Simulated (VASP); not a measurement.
Data:

```
TlBr
1.0
    3.96504     0.00000     0.00000
    0.00000     3.96504     0.00000
    0.00000     0.00000     3.96504
Tl Br
1 1
Direct
  0.00000   0.00000   0.00000
  0.50000   0.50000   0.50000
```

Level of theory: PBE0 hybrid, VASP's PBE PAW potentials (set 64) (plane waves; VASP 6.6.1). Numerical set-up: 520 eV cut-off, 6×6×6 Γ-centred mesh, Gaussian smearing of 0.050 eV, potentials Tl_d Br.

Give the stress tensor in GPa (positive for a compressed cell).

```
1.08  0.00  0.00
0.00  1.08  0.00
0.00  0.00  1.08
```
The pressure is its mean diagonal, 1.08 GPa.

The compound is TlBr in the CsCl type structure. This cell is one point of a volume scan, at 0.94 of the reference volume. The cell's shape comes from a PBE relaxation.
